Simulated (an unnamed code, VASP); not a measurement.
## Cross-check of Ga8As7P between VASP and the unnamed code

One calculation is typed for both programs; each brings its own data sets. How far apart do they land? The cell is taken from a series of runs on this material, whose earlier steps may have relaxed, scaled, displaced or heated it; both programs get it as it stands.

Method: plane waves, with VASP 6.6.1 beside it; PBE, spin-orbit coupling, in the unnamed code.

The structure was built from a prototype and need not be the compound's stable phase.

**1. Set-up**

Symmetry: F-43m, No. 216, cubic system. The conventional cell has a = 11.257 Å, b = 11.257 Å, c = 11.257 Å, α = 90.00°, β = 90.00°, γ = 90.00°. Nearest to Ga lie 1 P at 2.39 Å and 3 As at 2.45 Å. Nearest to Ga lie 4 As at 2.44 Å. Nearest to As lie 4 Ga at 2.44 to 2.45 Å. Nearest to As lie 4 Ga at 2.44 Å. Nearest to P lie 4 Ga at 2.39 Å. It derives from GaP. As first built, before any earlier steps moved the atoms or strained the cell (in the runner's words): kind substitutional alloy; site P; solute As; x 0.875; order random; lattice linear between the end members' cells. Farther neighbours are not listed.

Structure file:

```cif
data_structure
_symmetry_space_group_name_H-M 'F-43m'
_symmetry_Int_Tables_number 216
_cell_length_a 11.2566
_cell_length_b 11.2566
_cell_length_c 11.2566
_cell_angle_alpha 90.000
_cell_angle_beta 90.000
_cell_angle_gamma 90.000
_cell_volume 1426.34
loop_
_atom_site_label
_atom_site_type_symbol
_atom_site_symmetry_multiplicity
_atom_site_Wyckoff_symbol
_atom_site_fract_x
_atom_site_fract_y
_atom_site_fract_z
_atom_site_occupancy
Ga1 Ga 16 e 0.12244 0.37756 0.37756 1
Ga2 Ga 16 e 0.87494 0.12506 0.37494 1
As1 As 24 g 0.49951 0.25000 0.25000 1
As2 As 4 b 0.00000 0.50000 0.00000 1
P1 P 4 a 0.00000 0.50000 0.50000 1
```

**2. VASP: single point, PBE, spin-orbit coupling**

A single point takes one fixed geometry, so differences don't come from the geometry; what else differs is listed under the comparison.

Lines of VASP's logs that name or quote its potential files are left out.

INCAR reads:

```
SYSTEM = Ga8As7P
PREC = Accurate
ENCUT = 500
EDIFF = 1E-06
NELM = 200
ISMEAR = -1
SIGMA = 0.05
LREAL = .FALSE.
ALGO = Normal
GGA = PE
LNONCOLLINEAR = .TRUE.
MAGMOM = 0 0 0 0 0 0 0 0 0 0 0 0 0 0 0 0 0 0 0 0 0 0 0 0 0 0 0 0 0 0 0 0 0 0 0 0 0 0 0 0 0 0 0 0 0 0 0 0
NBANDS = 178
GGA_COMPAT = .FALSE.
LASPH = .TRUE.
LSORBIT = .TRUE.
LORBIT = 11
LWAVE = .FALSE.
LCHARG = .FALSE.
ISIF = 2
EFERMI = MIDGAP
KPAR = 4
```

POSCAR reads:

```
Ga8As7P
1.0
    0.0000000000     -5.6283000000     -5.6283000000
    5.6283000000      5.6283000000      0.0000000000
    5.6283000000      0.0000000000      5.6283000000
Ga As P
8 7 1
Direct
    0.4923086744      0.9974362248      0.9974362248
    0.4999357353      0.5000642647      0.9998072058
    0.4999357353      0.9998072058      0.5000642647
    0.4999357353      0.5000642647      0.5000642647
    0.0025637752      0.9974362248      0.9974362248
    0.0025637752      0.5076913256      0.9974362248
    0.0025637752      0.9974362248      0.5076913256
    0.0001927942      0.5000642647      0.5000642647
    0.1245111736      0.3745111736      0.3745111736
    0.1245111736      0.8754888264      0.3745111736
    0.1245111736      0.3745111736      0.8754888264
    0.6250000000      0.3750000000      0.3750000000
    0.6254888264      0.8754888264      0.3745111736
    0.6254888264      0.3745111736      0.8754888264
    0.6254888264      0.8754888264      0.8754888264
    0.1250000000      0.8750000000      0.8750000000
```

KPOINTS reads:

```
Automatic mesh
0
Gamma
6 6 6
0 0 0
```

The projector-augmented-wave data sets are Ga_d, As and P (PBE family, release 64).

On the command line:

```bash
$ mpirun -np 4 vasp_ncl
```

Numbers of over 12 decimals in the logs are rounded to 6 here.

Output:

```text
[banner, memory and clock lines left out]
running    4 mpi-ranks, on    1 nodes
 distrk:  each k-point on    1 cores,    4 groups
 distr:  one band on    1 cores,    1 groups

 POSCAR found type information on POSCAR GaAsP
 POSCAR found :  3 types and      16 ions
 LDA part: xc-table for (Slater+PW92), standard interpolation
 POSCAR, INCAR and KPOINTS ok, starting setup
 FFT: planning ... GRIDC
 FFT: planning ... GRID_SOFT
 FFT: planning ... GRID
 WAVECAR not read
 entering main loop
       N       E                     dE             d eps       ncg     rms          rms(c)
DAV:   1     0.170543761900E+04    0.17054E+04   -0.56094E+04  8328   0.227E+03
DAV:   2     0.352591314995E+03   -0.13528E+04   -0.12968E+04  7864   0.654E+02
DAV:   3    -0.241242323807E+02   -0.37672E+03   -0.34798E+03  9616   0.225E+02
DAV:   4    -0.647775234285E+02   -0.40653E+02   -0.39341E+02  9210   0.712E+01
DAV:   5    -0.682723632962E+02   -0.34948E+01   -0.34760E+01 10404   0.215E+01    0.904E+00
DAV:   6    -0.670671533507E+02    0.12052E+01   -0.26650E+00 10878   0.128E+01    0.502E+00
DAV:   7    -0.669318422167E+02    0.13531E+00   -0.14273E+00  9072   0.510E+00    0.173E+00
DAV:   8    -0.669349017728E+02   -0.30596E-02   -0.24669E-01  9058   0.871E+00    0.436E-01
DAV:   9    -0.669429410097E+02   -0.80392E-02   -0.80731E-02  9220   0.189E+00    0.203E-01
DAV:  10    -0.669430715424E+02   -0.13053E-03   -0.13377E-02  9932   0.856E-01    0.111E-01
DAV:  11    -0.669438289910E+02   -0.75745E-03   -0.32556E-03  9968   0.243E-01    0.760E-02
DAV:  12    -0.669441258668E+02   -0.29688E-03   -0.35884E-04 11132   0.128E-01    0.211E-02
DAV:  13    -0.669441558120E+02   -0.29945E-04   -0.89812E-05  9408   0.686E-02    0.141E-02
DAV:  14    -0.669441668088E+02   -0.10997E-04   -0.39736E-05  9188   0.422E-02    0.475E-03
DAV:  15    -0.669441681516E+02   -0.13428E-05   -0.10708E-05  8944   0.242E-02    0.190E-03
DAV:  16    -0.669441685089E+02   -0.35737E-06   -0.20170E-06  7224   0.163E-02
   1 F= -.66944169E+02 E0= -.66944145E+02  d E =-.468750E-04  mag=    -0.0000     0.0000    -0.0000
```

OUTCAR, selected parts (step 2):

```text
ion  position               nearest neighbor table
   1  0.492  0.997  0.997-  16 2.39  15 2.45  14 2.45  13 2.45
   2  0.500  0.500  1.000-  12 2.44  14 2.44  11 2.44  15 2.44
   3  0.500  1.000  0.500-  12 2.44  13 2.44  10 2.44  15 2.44
   4  0.500  0.500  0.500-  12 2.44   9 2.44  13 2.44  14 2.44
   5  0.003  0.997  0.997-  16 2.39  11 2.45  15 2.45  10 2.45
   6  0.003  0.508  0.997-  16 2.39  11 2.45  14 2.45   9 2.45
   7  0.003  0.997  0.508-  16 2.39  10 2.45   9 2.45  13 2.45
   8  0.000  0.500  0.500-  12 2.44   9 2.44  11 2.44  10 2.44
   9  0.125  0.375  0.375-   8 2.44   4 2.44   7 2.45   6 2.45
  10  0.125  0.875  0.375-   3 2.44   8 2.44   7 2.45   5 2.45
  11  0.125  0.375  0.875-   2 2.44   8 2.44   6 2.45   5 2.45
  12  0.625  0.375  0.375-   4 2.44   3 2.44   2 2.44   8 2.44
  13  0.625  0.875  0.375-   3 2.44   4 2.44   1 2.45   7 2.45
  14  0.625  0.375  0.875-   2 2.44   4 2.44   1 2.45   6 2.45
  15  0.625  0.875  0.875-   2 2.44   3 2.44   1 2.45   5 2.45
  16  0.125  0.875  0.875-   5 2.39   1 2.39   7 2.39   6 2.39

  LATTYP: Found a face centered cubic cell.
 ALAT       =    11.2566000000

 Subroutine GETGRP returns: Found 24 space group operations
 (whereof  6 operations were pure point group operations)

The static configuration has the point symmetry C_3v.
 The point group associated with its full space group is T_d .

 Found     22 irreducible k-points:

   k-points           NKPTS =     22   k-points in BZ     NKDIM =     22   number of bands    NBANDS=    178

   dimension x,y,z NGX =    60 NGY =   60 NGZ =   60
   dimension x,y,z NGXF=   120 NGYF=  120 NGZF=  120

   ENCUT  =  500.0 eV  36.75 Ry    6.06 a.u.  14.51 14.51 14.51*2*pi/ulx,y,z

   NELECT =     144.0000    total number of electrons

 k-points in reciprocal lattice and weights: Automatic mesh
   0.00000000  0.00000000  0.00000000       0.005
   0.16666667  0.00000000  0.00000000       0.019
  -0.16666667  0.00000000  0.00000000       0.019
   0.33333333  0.00000000  0.00000000       0.019
  -0.33333333  0.00000000  0.00000000       0.019
   0.50000000  0.00000000  0.00000000       0.019
   0.16666667  0.16666667  0.00000000       0.056
   0.33333333  0.16666667  0.00000000       0.056
  -0.33333333 -0.16666667  0.00000000       0.056
[...]
0.33333333  0.33333333  0.16666667       0.111
   0.33333333  0.50000000  0.16666667       0.056

 average (electrostatic) potential at core
       1 -66.3215       2 -66.2282       3 -66.2282       4 -66.2282       5 -66.3215
       6 -66.3215       7 -66.3215       8 -66.2282       9 -50.1896      10 -50.1896
      11 -50.1896      12 -50.1565      13 -50.1896      14 -50.1896      15 -50.1896
      16 -84.4565

 E-fermi :   4.4356

 k-point     1 :       0.0000    0.0000    0.0000
  band No.  band energies     occupation
    ...
    140       3.8263      0.99999
    141       4.1339      0.99761
    142       4.1339      0.99761
    143       4.1339      0.99761
    144       4.1339      0.99761
    145       4.6816      0.00725
    146       4.6816      0.00725
    147       5.0799      0.00000
    148       5.0799      0.00000
    149       5.0799      0.00000
    ...

 k-point     2 :       0.1667    0.0000    0.0000
  band No.  band energies     occupation
    ...
    140       3.0559      1.00000
    141       3.8238      1.00000
    142       3.8238      1.00000
    143       4.0185      0.99976
    144       4.0202      0.99975
    145       5.1361      0.00000
    146       5.1361      0.00000
    147       5.4577      0.00000
    148       5.4577      0.00000
    149       5.5597      0.00000
    ...

 k-point     3 :      -0.1667    0.0000    0.0000
  band No.  band energies     occupation
    ...
    140       3.0559      1.00000
    141       3.8238      1.00000
    142       3.8238      1.00000
    143       4.0185      0.99976
    144       4.0202      0.99975
    145       5.1361      0.00000
    146       5.1361      0.00000
    147       5.4577      0.00000
    148       5.4577      0.00000
    149       5.5597      0.00000
    ...

  Total        7.4546246      7.4546246      7.4546246      0.0000000      0.0000000     -0.0000000
  in kB       33.4945890     33.4945890     33.4945890      0.0000000      0.0000000     -0.0000000
  external PRESSURE =      33.4945890 kB  Pullay stress =       0.0000000 kB

  energy-cutoff  :      500.00
  volume of cell :      356.58
      direct lattice vectors                 reciprocal lattice vectors
     0.000000000 -5.628300000 -5.628300000     0.088836771 -0.088836771 -0.088836771
     5.628300000  5.628300000  0.000000000     0.088836771  0.088836771 -0.088836771
     5.628300000  0.000000000  5.628300000     0.088836771 -0.088836771  0.088836771

 POSITION                                       TOTAL-FORCE (eV/Angst)
 -----------------------------------------------------------------------------------
     11.22774      2.84301      2.84301        -0.002408      0.002408      0.002408
      8.44173      0.00072      2.81343        -0.018968      0.018968     -0.018968
      8.44173      2.81343      0.00072        -0.018968     -0.018968      0.018968
      5.62902      0.00072      0.00072         0.018968      0.018968      0.018968
     11.22774      5.59944      5.59944        -0.002408     -0.002408     -0.002408
      8.47131      2.84301      5.59944         0.002408      0.002408     -0.002408
      8.47131      5.59944      2.84301         0.002408     -0.002408      0.002408
      5.62902      2.81343      2.81343         0.018968     -0.018968     -0.018968
      4.21572      1.40707      1.40707         0.037347     -0.000000      0.000000
      7.03538      4.22673      1.40707         0.000000     -0.037347      0.000000
      7.03538      1.40707      4.22673         0.000000     -0.000000     -0.037347
      4.22123     -1.40707     -1.40707         0.000000     -0.000000      0.000000
      7.03538      1.40708     -1.41258         0.000000     -0.000000      0.037347
      7.03538     -1.41258      1.40708         0.000000      0.037347      0.000000
      9.85503      1.40708      1.40708        -0.037347     -0.000000      0.000000
      9.84952      4.22122      4.22122         0.000000     -0.000000      0.000000
 -----------------------------------------------------------------------------------
    total drift:                               -0.000009     -0.000009     -0.000009

  FREE ENERGIE OF THE ION-ELECTRON SYSTEM (eV)
  ---------------------------------------------------
  free  energy   TOTEN  =       -66.9441685089 eV

  energy  without entropy=      -66.9441216339  energy(sigma->0) =      -66.94414507

 Spin-Orbit-Coupling matrix elements
 Ion:    1  E_soc:     -0.0118270
 Ion:    2  E_soc:     -0.0120703
 Ion:    3  E_soc:     -0.0120703
 Ion:    4  E_soc:     -0.0120703
 Ion:    5  E_soc:     -0.0118270
 Ion:    6  E_soc:     -0.0118270
 Ion:    7  E_soc:     -0.0118270
 Ion:    8  E_soc:     -0.0120703
 Ion:    9  E_soc:     -0.0239015
 Ion:   10  E_soc:     -0.0239015
 Ion:   11  E_soc:     -0.0239015
 Ion:   12  E_soc:     -0.0239221
 Ion:   13  E_soc:     -0.0239015
 Ion:   14  E_soc:     -0.0239015
 Ion:   15  E_soc:     -0.0239015
 Ion:   16  E_soc:     -0.0009528

 total charge
# of ion       s       p       d       tot
------------------------------------------
    1        0.877   0.800   9.996  11.673
    2        0.883   0.815   9.996  11.694
    3        0.883   0.815   9.996  11.694
    4        0.883   0.815   9.996  11.694
    5        0.877   0.800   9.996  11.673
    6        0.877   0.800   9.996  11.673
    7        0.877   0.800   9.996  11.673
    8        0.883   0.815   9.996  11.694
    9        1.209   1.603   0.031   2.843
   10        1.209   1.603   0.031   2.843
   11        1.209   1.603   0.031   2.843
   12        1.209   1.608   0.032   2.849
   13        1.209   1.603   0.031   2.843
   14        1.209   1.603   0.031   2.843
   15        1.209   1.603   0.031   2.843
   16        1.026   1.493   0.000   2.520
--------------------------------------------------
tot         16.526  19.177  80.192 115.895

 magnetization (x)
# of ion       s       p       d       tot
------------------------------------------
    1        0.000   0.000   0.000   0.000
    2        0.000   0.000  -0.000  -0.000
    3        0.000  -0.000   0.000  -0.000
    4        0.000   0.000  -0.000   0.000
    5        0.000  -0.000  -0.000  -0.000
    6        0.000   0.000  -0.000   0.000
    7       -0.000   0.000  -0.000  -0.000
    8        0.000  -0.000   0.000  -0.000
    9        0.000   0.000   0.000   0.000
   10       -0.000  -0.000   0.000  -0.000
   11        0.000   0.000   0.000   0.000
   12        0.000   0.000  -0.000   0.000
   13        0.000   0.000   0.000   0.000
   14        0.000  -0.000  -0.000  -0.000
   15       -0.000  -0.000  -0.000  -0.000
   16       -0.000   0.000   0.000   0.000
--------------------------------------------------
tot          0.000  -0.000  -0.000  -0.000

 magnetization (y)
# of ion       s       p       d       tot
------------------------------------------
    1       -0.000   0.000  -0.000  -0.000
    2        0.000  -0.000  -0.000  -0.000
    3       -0.000   0.000   0.000  -0.000
    4        0.000   0.000   0.000   0.000
    5       -0.000   0.000   0.000  -0.000
    6       -0.000   0.000   0.000  -0.000
    7        0.000   0.000   0.000   0.000
    8        0.000  -0.000  -0.000  -0.000
    9        0.000   0.000   0.000   0.000
   10        0.000  -0.000  -0.000  -0.000
   11        0.000  -0.000   0.000  -0.000
   12        0.000   0.000  -0.000   0.000
   13        0.000  -0.000  -0.000  -0.000
   14        0.000  -0.000   0.000  -0.000
   15       -0.000   0.000   0.000  -0.000
   16       -0.000   0.000   0.000  -0.000
--------------------------------------------------
tot         -0.000  -0.000  -0.000  -0.000

 magnetization (z)
# of ion       s       p       d       tot
------------------------------------------
    1        0.000  -0.000  -0.000  -0.000
    2        0.000   0.000  -0.000   0.000
    3       -0.000   0.000   0.000  -0.000
    4       -0.000   0.000  -0.000  -0.000
    5        0.000   0.000   0.000   0.000
    6       -0.000  -0.000  -0.000  -0.000
    7       -0.000   0.000  -0.000  -0.000
    8       -0.000  -0.000   0.000  -0.000
    9        0.000  -0.000  -0.000  -0.000
   10        0.000   0.000   0.000   0.000
   11        0.000  -0.000   0.000  -0.000
   12        0.000   0.000   0.000   0.000
   13        0.000  -0.000  -0.000  -0.000
   14        0.000   0.000   0.000   0.000
   15        0.000   0.000  -0.000   0.000
   16        0.000   0.000   0.000   0.000
--------------------------------------------------
tot         -0.000   0.000  -0.000  -0.000

[... 3 further parts left out ...]
```

The run ends at a pressure of 3.35 GPa, with forces up to 0.037 eV/Å.

(Continued in part 2 of 2.)

[Lines on the potential files, build, host, timing and source positions are cut from VASP's logs without a mark.]

[Logs are printed without paths, hosts, clocks, repeated set-up lines and the standing remarks that a program may print on its own settings, such as how far it seeks lower states.]

[Hosts, paths, dates, database ids (printed as entryN), source tags and the programs' standing remarks are cut or masked in the printed files.]

[VASP runs that did not converge can be left out without a line of their own.]
